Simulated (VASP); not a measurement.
# 1T-PbI2 monolayer and its bilayer, part 4 of 5

Aim: relax 1T-PbI2 monolayer, place its levels against the vacuum, then find how two sheets stack and bind.

VASP 6.6.1, plane waves and PAW; the level of theory is named at each step.

So far. Step 10 (A rigid stacking): Energy at zero smearing: -18.74593 eV.

## 11. A rigid stacking

Level of this step: PBE with D3(BJ); plane waves and PAW (Pb, I) (VASP).

File INCAR:

```
SYSTEM = PbI2
PREC = Normal
ENCUT = 350
EDIFF = 1E-05
NELM = 120
ISMEAR = 0
SIGMA = 0.03
LREAL = .FALSE.
ALGO = Fast
GGA = PE
IVDW = 12
NBANDS = 24
LORBIT = 11
LWAVE = .FALSE.
LCHARG = .FALSE.
KPAR = 4
IDIPOL = 3
LDIPOL = .TRUE.
DIPOL = 0.5 0.5 0.5
```

File POSCAR:

```
PbI2
1.0
    4.5353167544      0.0000000000      0.0000000000
   -2.2676583772      3.9276995235      0.0000000000
    0.0000000000      0.0000000000     27.7197332200
Pb I
2 4
Direct
    0.0000000000      0.0000000000      0.3753619600
    0.0000000000      0.0000000000      0.6246380400
    0.3333333300      0.6666666700      0.3066407600
    0.6666666700      0.3333333300      0.4440831600
    0.6666666700      0.3333333300      0.5559168400
    0.3333333300      0.6666666700      0.6933592400
```

File KPOINTS:

```
Automatic mesh
0
Gamma
9 9 1
0 0 0
```

The projector-augmented-wave data sets are Pb and I (PBE family, release 64).

Started as:

```sh
mpirun -np 4 vasp_std
```

Log:

```text
[... set-up lines as in an earlier step ...]
 entering main loop
       N       E                     dE             d eps       ncg     rms          rms(c)
DAV:   1     0.226606774443E+03    0.22661E+03   -0.91535E+03   576   0.787E+02
DAV:   2     0.144148933699E+02   -0.21219E+03   -0.20780E+03   872   0.156E+02
DAV:   3    -0.158848760220E+02   -0.30300E+02   -0.30159E+02   736   0.665E+01
DAV:   4    -0.169726154291E+02   -0.10877E+01   -0.10860E+01   792   0.158E+01
[...]
RMM:  11    -0.166384783734E+02   -0.85076E-05   -0.13016E-04   694   0.654E-02    0.503E-02
RMM:  12    -0.166385055471E+02   -0.27174E-04   -0.36531E-05   534   0.355E-02    0.166E-02
RMM:  13    -0.166385074599E+02   -0.19129E-05   -0.14594E-05   415   0.193E-02
   1 F= -.18201750E+02 E0= -.18201750E+02  d E =-.124598E-10
```

Elapsed: 13 s, on 4 MPI ranks of Intel Xeon 6975P-C (Granite Rapids), shared host; peak memory 1.2 GiB; 43 s of CPU time.

Parts of OUTCAR (step 11):

```text
 Edisp (eV)   -1.56324

  Total      -0.25243    -0.25243     5.68832    -0.00000     0.00000    -0.00000
  in kB      -0.81905    -0.81905    18.45694    -0.00000     0.00000    -0.00000
  external pressure =        5.61 kB  Pullay stress =        0.00 kB

 POSITION                                       TOTAL-FORCE (eV/Angst)
 -----------------------------------------------------------------------------------
      0.00000      0.00000     10.40493         0.000000     -0.000000     -0.176879
      0.00000      0.00000     17.31480         0.000000     -0.000000      0.176879
     -0.00000      2.61847      8.50000         0.000000     -0.000000      0.014099
      2.26766      1.30923     12.30987        -0.000000      0.000000     -1.496097
      2.26766      1.30923     15.40987        -0.000000      0.000000      1.496097
     -0.00000      2.61847     19.21973         0.000000     -0.000000     -0.014099
 -----------------------------------------------------------------------------------
    total drift:                               -0.000001      0.000000      0.000000

  FREE ENERGIE OF THE ION-ELECTRON SYSTEM (eV)
  ---------------------------------------------------
  free  energy   TOTEN  =       -18.2017496440 eV

  energy  without entropy=      -18.2017496440  energy(sigma->0) =      -18.20174964

[... 2 parts as in an earlier step ...]

[... 1 further part left out ...]
[key lines of the parts left out:]
E-fermi :  -1.2702
```

Energy at zero smearing: -18.20175 eV.

## 12. A rigid stacking

INCAR is that of step 11.

File POSCAR:

```
PbI2
1.0
    4.5353167544      0.0000000000      0.0000000000
   -2.2676583772      3.9276995235      0.0000000000
    0.0000000000      0.0000000000     27.7197332200
Pb I
2 4
Direct
    0.0000000000      0.0000000000      0.3753619600
    0.3333333300      0.6666666700      0.6246380400
    0.3333333300      0.6666666700      0.3066407600
    0.6666666700      0.3333333300      0.4440831600
    0.0000000000      1.0000000000      0.5559168400
    0.6666666700      0.3333333300      0.6933592400
```

KPOINTS is that of step 11.

Started as:

```sh
mpirun -np 4 vasp_std
```

Log:

```text
[... set-up lines as in an earlier step ...]
 entering main loop
       N       E                     dE             d eps       ncg     rms          rms(c)
DAV:   1     0.224702251477E+03    0.22470E+03   -0.91535E+03   576   0.788E+02
DAV:   2     0.131955342840E+02   -0.21151E+03   -0.20546E+03   864   0.157E+02
DAV:   3    -0.164960808313E+02   -0.29692E+02   -0.29538E+02   720   0.656E+01
DAV:   4    -0.175400893405E+02   -0.10440E+01   -0.10417E+01   784   0.154E+01
[...]
RMM:  12    -0.171748557109E+02   -0.55663E-04   -0.70618E-05   662   0.423E-02    0.589E-02
RMM:  13    -0.171748368505E+02    0.18860E-04   -0.36703E-05   494   0.269E-02    0.132E-02
RMM:  14    -0.171748382230E+02   -0.13725E-05   -0.50455E-06   337   0.132E-02
   1 F= -.18753167E+02 E0= -.18753167E+02  d E =-.404517E-13
```

The job ended after 13 s (4 MPI ranks; peak memory 1.2 GiB).

Parts of OUTCAR (step 12):

```text
 Edisp (eV)   -1.57833

  Total       0.04275     0.04275     0.08070     0.00000    -0.00000     0.00000
  in kB       0.13871     0.13871     0.26184     0.00000    -0.00000     0.00000
  external pressure =        0.18 kB  Pullay stress =        0.00 kB

 POSITION                                       TOTAL-FORCE (eV/Angst)
 -----------------------------------------------------------------------------------
      0.00000      0.00000     10.40493        -0.000000     -0.000000      0.013428
     -0.00000      2.61847     17.31480        -0.000000      0.000000     -0.016766
     -0.00000      2.61847      8.50000        -0.000000      0.000000      0.003211
      2.26766      1.30923     12.30987         0.000000     -0.000000     -0.078325
      0.00000      0.00000     15.40987        -0.000000     -0.000000      0.080437
      2.26766      1.30923     19.21973         0.000000     -0.000000     -0.001984
 -----------------------------------------------------------------------------------
    total drift:                               -0.000010      0.000006     -0.000177

  FREE ENERGIE OF THE ION-ELECTRON SYSTEM (eV)
  ---------------------------------------------------
  free  energy   TOTEN  =       -18.7531674611 eV

  energy  without entropy=      -18.7531674611  energy(sigma->0) =      -18.75316746

[... 2 parts as in an earlier step ...]

[... 1 further part left out ...]
[key lines of the parts left out:]
E-fermi :  -1.8873
```

Energy at zero smearing: -18.75317 eV.

## 13. Relaxing the bilayer

The lowest stacking relaxes at the monolayer's lattice.

Edit INCAR of step 12 so:

```diff
@@ -3,3 +3,3 @@
 ENCUT = 350
-EDIFF = 1E-05
+EDIFF = 1E-06
 NELM = 120
@@ -16,2 +16,8 @@
 KPAR = 4
+IBRION = 2
+NSW = 50
+ISIF = 2
+EDIFFG = -0.015
+POTIM = 0.4
+MAXMIX = 40
 IDIPOL = 3
```

File POSCAR:

```
PbI2
1.0
    4.5353167544      0.0000000000      0.0000000000
   -2.2676583772      3.9276995235      0.0000000000
    0.0000000000      0.0000000000     27.7197332200
Pb I
2 4
Direct
    0.0000000000      0.0000000000      0.3753619600
    0.0000000000      0.0000000000      0.6246380400
    0.3333333300      0.6666666700      0.3066407600
    0.6666666700      0.3333333300      0.4440831600
    0.3333333300      0.6666666700      0.5559168400
    0.6666666700      0.3333333300      0.6933592400
```

KPOINTS is that of step 12.

Started as:

```sh
mpirun -np 4 vasp_std
```

Log:

```text
[... set-up lines as in an earlier step ...]
 entering main loop
       N       E                     dE             d eps       ncg     rms          rms(c)
[... 6 cycles as in an earlier step ...]
RMM:   7    -0.172138545292E+02   -0.29567E-01   -0.55041E-01   576   0.253E+00    0.162E+00
RMM:   8    -0.171780685374E+02    0.35786E-01   -0.98232E-02   576   0.123E+00    0.474E-01
RMM:   9    -0.171774890975E+02    0.57944E-03   -0.36916E-03   576   0.356E-01    0.344E-01
RMM:  10    -0.171775395378E+02   -0.50440E-04   -0.97470E-04   602   0.162E-01    0.488E-02
RMM:  11    -0.171775520957E+02   -0.12558E-04   -0.13094E-04   611   0.677E-02    0.546E-02
RMM:  12    -0.171776050600E+02   -0.52964E-04   -0.67963E-05   576   0.415E-02    0.576E-02
RMM:  13    -0.171775890004E+02    0.16060E-04   -0.32664E-05   576   0.257E-02    0.134E-02
RMM:  14    -0.171775909998E+02   -0.19995E-05   -0.54782E-06   515   0.131E-02    0.146E-02
RMM:  15    -0.171775964578E+02   -0.54580E-05   -0.10120E-06   360   0.612E-03    0.724E-03
RMM:  16    -0.171776141589E+02   -0.17701E-04   -0.23985E-06   393   0.623E-03    0.172E-02
RMM:  17    -0.171776177595E+02   -0.36006E-05   -0.39086E-07   359   0.301E-03    0.133E-02
RMM:  18    -0.171776186701E+02   -0.91058E-06   -0.58549E-07   352   0.303E-03
   1 F= -.18756092E+02 E0= -.18756092E+02  d E =-.187561E+02
 curvature:   0.00 expect dE= 0.000E+00 dE for cont linesearch  0.000E+00
 trial: gam= 0.00000 g(F)=  0.373E-03 g(S)=  0.000E+00 ort = 0.000E+00 (trialstep = 0.100E+01)
 search vector abs. value=  0.373E-03
 bond charge predicted
       N       E                     dE             d eps       ncg     rms          rms(c)
DAV:   1    -0.171779166990E+02   -0.29894E-03   -0.10938E-02   624   0.430E-01    0.540E-02
RMM:   2    -0.171779923703E+02   -0.75671E-04   -0.54691E-04   576   0.107E-01    0.132E-01
RMM:   3    -0.171779846794E+02    0.76908E-05   -0.30933E-04   576   0.726E-02    0.111E-01
RMM:   4    -0.171779983626E+02   -0.13683E-04   -0.59178E-05   578   0.341E-02    0.130E-01
RMM:   5    -0.171779707414E+02    0.27621E-04   -0.13113E-05   572   0.162E-02    0.701E-02
RMM:   6    -0.171779593012E+02    0.11440E-04   -0.37888E-05   586   0.221E-02    0.228E-03
RMM:   7    -0.171779598836E+02   -0.58237E-06   -0.23754E-06   378   0.855E-03
   2 F= -.18756439E+02 E0= -.18756439E+02  d E =-.347015E-03
[... from here on, the cycles between the ionic steps are left out ...]
   3 F= -.18756954E+02 E0= -.18756954E+02  d E =-.862306E-03
   4 F= -.18756973E+02 E0= -.18756973E+02  d E =-.881774E-03
   5 F= -.18757159E+02 E0= -.18757159E+02  d E =-.186007E-03
   6 F= -.18757291E+02 E0= -.18757291E+02  d E =-.317177E-03
   7 F= -.18757282E+02 E0= -.18757282E+02  d E =-.308482E-03
   8 F= -.18757333E+02 E0= -.18757333E+02  d E =-.359168E-03
   9 F= -.18757451E+02 E0= -.18757451E+02  d E =-.118061E-03
  10 F= -.18757781E+02 E0= -.18757781E+02  d E =-.448210E-03
 curvature:  -9.99 expect dE=-0.355E-03 dE for cont linesearch -0.239E-03
 ZBRENT: increasing intervall
 opt :  24.8251  next Energy=   -18.758359 (dE=-0.103E-02)
 bond charge predicted
       N       E                     dE             d eps       ncg     rms          rms(c)
DAV:   1    -0.171838925730E+02   -0.20890E-02   -0.34586E-01   576   0.248E+00    0.262E-01
RMM:   2    -0.171852855716E+02   -0.13930E-02   -0.13999E-02   576   0.600E-01    0.649E-02
RMM:   3    -0.171854150961E+02   -0.12952E-03   -0.14670E-03   577   0.233E-01    0.152E-02
RMM:   4    -0.171854508225E+02   -0.35726E-04   -0.33934E-04   609   0.113E-01    0.149E-02
RMM:   5    -0.171854568195E+02   -0.59971E-05   -0.63323E-05   610   0.516E-02    0.150E-02
RMM:   6    -0.171854582014E+02   -0.13818E-05   -0.16916E-05   558   0.246E-02    0.158E-02
RMM:   7    -0.171854582974E+02   -0.95981E-07   -0.24755E-06   411   0.881E-03
  11 F= -.18758321E+02 E0= -.18758321E+02  d E =-.988141E-03
 curvature: -24.21 expect dE=-0.416E-03 dE for cont linesearch -0.304E-03
 trial: gam=-0.23022 g(F)=  0.172E-04 g(S)=  0.000E+00 ort = 0.302E-04 (trialstep = 0.695E+01)
 search vector abs. value=  0.710E-05
 reached required accuracy - stopping structural energy minimisation
```

Wall time 63 s (4 MPI ranks); peak memory 1.2 GiB; 3.7 min of CPU time.

OUTCAR, selected parts (step 13):

```text
   NELECT =      36.0000    total number of electrons

 Edisp (eV)   -1.57598

 E-fermi :  -1.8789

 k-point     1 :       0.0000    0.0000    0.0000
  band No.  band energies     occupation
    ...
     14      -2.7418      2.00000
     15      -2.7162      2.00000
     16      -2.6585      2.00000
     17      -2.6585      2.00000
     18      -2.0706      2.00000
     19       0.3816      0.00000
     20       0.5287      0.00000
     21       1.3002      0.00000
     22       1.3002      0.00000
     23       1.4043      0.00000
    ...

 Edisp (eV)   -1.57286

  Total       0.17490     0.17490     0.16254    -0.00000    -0.00000    -0.00000
  in kB       0.56749     0.56749     0.52738    -0.00000    -0.00000    -0.00000
  external pressure =        0.55 kB  Pullay stress =        0.00 kB

 POSITION                                       TOTAL-FORCE (eV/Angst)
 -----------------------------------------------------------------------------------
      4.53532      0.00000     10.38364        -0.000000      0.000000     -0.005403
      4.53532      0.00000     17.33609        -0.000000      0.000000      0.005403
     -0.00000      2.61847      8.48343        -0.000000      0.000000     -0.013865
      2.26766      1.30923     12.27705         0.000000      0.000000     -0.000965
     -0.00000      2.61847     15.44269         0.000000     -0.000000      0.000965
      2.26766      1.30923     19.23631        -0.000000      0.000000      0.013865
 -----------------------------------------------------------------------------------
    total drift:                                0.000000      0.000000     -0.000000

  FREE ENERGIE OF THE ION-ELECTRON SYSTEM (eV)
  ---------------------------------------------------
  free  energy   TOTEN  =       -18.7583207020 eV

  energy  without entropy=      -18.7583207020  energy(sigma->0) =      -18.75832070

 vacuum level on the upper side and lower side of the slab         4.146         4.146

[... 10 parts as in an earlier step ...]

[... 9 further parts left out ...]
```

CONTCAR:

```
PbI2
   1.00000000000000
     4.5353167544000001    0.0000000000000000    0.0000000000000000
    -2.2676583772000001    3.9276995234999998    0.0000000000000000
     0.0000000000000000    0.0000000000000000   27.7197332199999984
  Pb              I
     2     4
Direct
     1.0000000000000000    0.0000000000000000    0.3745937645886242
     1.0000000000000000    0.0000000000000000    0.6254062354113757
     0.3333333300000021    0.6666666699999979    0.3060428542229454
     0.6666666699999979    0.3333333300000021    0.4428992147930799
     0.3333333300000021    0.6666666699999979    0.5571007852069201
     0.6666666699999979    0.3333333300000021    0.6939571457770546
```

Relaxation path:

| step | energy less that of the first step (eV) | largest force (eV/Å) |
| --- | --- | --- |
| 1 | 0.0000 | 0.0678 |
| 2 | -0.0003 | 0.0543 |
| 3 | -0.0009 | 0.0316 |
| 4 | -0.0009 | 0.0389 |
| 5 | -0.0011 | 0.0284 |
| 6 | -0.0012 | 0.0155 |
| 7 | -0.0012 | 0.0380 |
| 8 | -0.0012 | 0.0239 |
| 9 | -0.0014 | 0.0222 |
| 10 | -0.0017 | 0.0206 |
| 11 | -0.0022 | 0.0139 |

The atoms that moved most (Å):

| atom | dx | dy | dz | length |
| --- | --- | --- | --- | --- |
| I5 | 0.000 | 0.000 | 0.033 | 0.033 |
| I4 | 0.000 | 0.000 | -0.033 | 0.033 |
| Pb2 | 0.000 | 0.000 | 0.021 | 0.021 |
| Pb1 | 0.000 | 0.000 | -0.021 | 0.021 |
| I3 | 0.000 | 0.000 | -0.017 | 0.017 |
| I6 | 0.000 | 0.000 | 0.017 | 0.017 |

The relaxed structure:

```
Pb I
1.0
     4.53532    0.00000    0.00000
    -2.26766    3.92770    0.00000
     0.00000    0.00000   27.71973
Pb I
2 4
Cartesian
  0.0000 0.0000 10.3836
  0.0000 0.0000 17.3361
  0.0000 2.6185 8.4834
  2.2677 1.3092 12.2770
  0.0000 2.6185 15.4427
  2.2677 1.3092 19.2363
```

Numbers from this step:

```
electronic cycles              : 79
free energy (TOTEN)            : -18.76 eV
Fermi energy                   : -1.879 eV
dipole moment                  : 0, 0, 0 e·Å
gap on the k-mesh              : 2.441 eV
least direct gap on the k-mesh : 2.452 eV
```

The run ended after 11 ionic steps, 0.002 eV below its first step, once the forces on the free atoms met EDIFFG = -0.015.

(Part 4 of 5 ends here.)

[Lines on the potential files, build, host, timing and source positions are cut from VASP's logs without a mark.]

[Logs are printed without paths, hosts, clocks, repeated set-up lines and the standing remarks that a program may print on its own settings, such as how far it seeks lower states.]

[Hosts, paths, dates, database ids (printed as entryN), source tags and the programs' standing remarks are cut or masked in the printed files.]

[Runs that stopped without an error message from VASP are left out.]

[In band tables of VASP the shares of atoms and orbitals are scaled to a sum of 1 inside the atoms' spheres.]
